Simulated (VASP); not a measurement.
Level of theory: LDA (Ceperley-Alder, Perdew-Zunger), VASP's LDA PAW potentials (set 64) (plane waves; VASP).

The input files of a VASP run:

**KPOINTS**
```
kpoints
0
G
 9 9 9
0 0 0
```

### POSCAR
```
HgTe
1
   -0.0000000000     3.2239852849     3.2239852849
    3.2239852849    -0.0000000000     3.2239852849
    3.2239852849     3.2239852849    -0.0000000000
Hg Te
1 1
Direct
  0.0000000000   0.0000000000   0.0000000000
  0.2500000000   0.2500000000   0.2500000000
```

INCAR:
```
SYSTEM = HgTe
PREC = Accurate; ENCUT = 400; LREAL = .FALSE.
LASPH = .TRUE.
EDIFF = 1E-6; NELM = 100; ALGO = Normal
LMAXMIX = 6
ISMEAR = 1; SIGMA = 0.1
IBRION = 2; NSW = 60; ISIF = 3
EDIFFG = -0.01
LWAVE = .FALSE.; LCHARG = .FALSE.
```

POTCAR, in this order: Hg Te (LDA.64 set). Program: vasp_std.

The resulting files:

**OUTCAR**
```
 ion  position               nearest neighbor table
   1  0.000  0.000  0.000-   2 2.79   2 2.79   2 2.79   2 2.79
   2  0.250  0.250  0.250-   1 2.79   1 2.79   1 2.79   1 2.79
  LATTYP: Found a face centered cubic cell.
 ALAT       =     6.4479705698
 Subroutine PRICEL returns:
 Original cell was already a primitive cell.
 Subroutine GETGRP returns: Found 24 space group operations
The static configuration has the point symmetry T_d .
The dynamic configuration has the point symmetry T_d .
 Subroutine INISYM returns: Found 24 space group operations
 Subroutine IBZKPT returns following result:
 Found     35 irreducible k-points:

 Following reciprocal coordinates:
            Coordinates               Weight
  0.000000  0.000000  0.000000      1.000000
  0.111111  0.000000  0.000000      8.000000
  0.222222  0.000000  0.000000      8.000000
  0.333333  0.000000  0.000000      8.000000
  0.444444  0.000000  0.000000      8.000000
  0.111111  0.111111  0.000000      6.000000
  0.222222  0.111111  0.000000     24.000000
  0.333333  0.111111  0.000000     24.000000
  0.444444  0.111111  0.000000     24.000000
...
```

OSZICAR:
```
       N       E                     dE             d eps       ncg     rms          rms(c)
DAV:   1     0.913678500979E+02    0.91368E+02   -0.71210E+03   942   0.966E+02
DAV:   2    -0.178615812195E+01   -0.93154E+02   -0.88863E+02  1025   0.244E+02
DAV:   3    -0.523282397856E+01   -0.34467E+01   -0.34354E+01  1100   0.498E+01
DAV:   4    -0.526734371305E+01   -0.34520E-01   -0.34516E-01  1267   0.445E+00
DAV:   5    -0.526744227123E+01   -0.98558E-04   -0.98558E-04  1090   0.218E-01    0.809E+00
DAV:   6    -0.505427248056E+01    0.21317E+00   -0.50730E-01  1035   0.107E+01    0.636E+00
DAV:   7    -0.504050337359E+01    0.13769E-01   -0.10781E-01  1005   0.264E+00    0.222E+00
DAV:   8    -0.503775201377E+01    0.27514E-02   -0.11875E-02   935   0.150E+00    0.601E-01
DAV:   9    -0.503739788019E+01    0.35413E-03   -0.83465E-04  1035   0.351E-01    0.145E-01
DAV:  10    -0.503738953592E+01    0.83443E-05   -0.72576E-05  1050   0.887E-02    0.568E-02
DAV:  11    -0.503739132063E+01   -0.17847E-05   -0.20701E-05  1050   0.493E-02    0.326E-02
DAV:  12    -0.503739007316E+01    0.12475E-05   -0.36914E-06   945   0.207E-02    0.145E-02
DAV:  13    -0.503739008918E+01   -0.16018E-07   -0.23346E-07   490   0.342E-03
   1 F= -.50373901E+01 E0= -.50374592E+01  d E =-.503739E+01
```

OUTCAR:
```
------------------------ aborting loop because EDIFF is reached ----------------------------------------
  FORCE on cell =-STRESS in cart. coord.  units (eV):
  Direction    XX          YY          ZZ          XY          YZ          ZX
  --------------------------------------------------------------------------------------
  Total       -0.0147080     -0.0147080     -0.0147080      0.0000000      0.0000000     -0.0000000
  in kB       -0.3516042     -0.3516042     -0.3516042      0.0000000      0.0000000     -0.0000000
  external PRESSURE =      -0.3516042 kB  Pullay stress =       0.0000000 kB
  volume of cell :       67.02
      direct lattice vectors                 reciprocal lattice vectors
     0.000000000  3.223985285  3.223985285    -0.155087556  0.155087556  0.155087556
     3.223985285  0.000000000  3.223985285     0.155087556 -0.155087556  0.155087556
     3.223985285  3.223985285  0.000000000     0.155087556  0.155087556 -0.155087556
 POSITION                                       TOTAL-FORCE (eV/Angst)
 -----------------------------------------------------------------------------------
      0.00000      0.00000      0.00000        -0.000000     -0.000000     -0.000000
      1.61199      1.61199      1.61199         0.000000      0.000000      0.000000
 -----------------------------------------------------------------------------------
    total drift:                                0.000000      0.000000      0.000000
  FREE ENERGIE OF THE ION-ELECTRON SYSTEM (eV)
  ---------------------------------------------------
  free  energy   TOTEN  =        -5.0373900892 eV

  energy  without entropy=       -5.0375973661  energy(sigma->0) =       -5.03745918

 reached required accuracy - stopping structural energy minimisation
```
(Selected blocks of OUTCAR.)

File OUTCAR:
```
 val. band max:        2.8374035826   @ k =   0.1111   0.0000   0.0000

 cond. band min:       2.9828364080   @ k =   0.0000   0.0000   0.0000


 Fermi energy:         2.9781611199

 k-point     1 :       0.0000    0.0000    0.0000
  band No.  band energies     occupation
      1      -9.1120      2.00000
      2      -4.4354      2.00000
      3      -4.4354      2.00000
      4      -4.4354      2.00000
      5      -3.8932      2.00000
      6      -3.8932      2.00000
      7       2.1330      2.00000
      8       2.9828      0.92096
      9       2.9828      0.92096
     10       2.9828      0.92096
     11       7.1271      0.00000
     12       7.1271      0.00000
     13       7.1271      0.00000

 k-point     2 :       0.1111    0.0000    0.0000
  band No.  band energies     occupation
      1      -9.0494      2.00000
      2      -4.4178      2.00000
      3      -4.4178      2.00000
      4      -4.4146      2.00000
      5      -3.8952      2.00000
      6      -3.8952      2.00000
      7       1.2198      2.00000
      8       2.8374      2.06298
      9       2.8374      2.06298
     10       3.5258     -0.00000
     11       7.0042      0.00000
     12       7.3185      0.00000
     13       7.3185      0.00000

 k-point     3 :       0.2222    0.0000    0.0000
  band No.  band energies     occupation
      1      -8.8844      2.00000
      2      -4.3759      2.00000
      3      -4.3759      2.00000
      4      -4.3237      2.00000
      5      -3.8961      2.00000
      6      -3.8961      2.00000
      7      -0.1277      2.00000
      8       2.5117      2.00000
      9       2.5117      2.00000
     10       3.7717     -0.00000
     11       7.5031      0.00000
     12       7.6906      0.00000
     13       7.6906      0.00000

 k-point     4 :       0.3333    0.0000    0.0000
  band No.  band energies     occupation
      1      -8.6849      2.00000
      2      -4.3346      2.00000
      3      -4.3346      2.00000
...
```

The printed band edges don't mean a gap: the valence and conduction bands touch in the threefold, partly filled level at Γ, so HgTe is gapless in this run.

Unless said otherwise, spin-orbit coupling is left out, though it shifts the bands of the heavy elements here.

The structure comes from a computed database's HgTe entry (F-43m); how it stands against other phases isn't given here. It was relaxed first, which changed the volume by -6 %. The start is the result of an earlier pass.
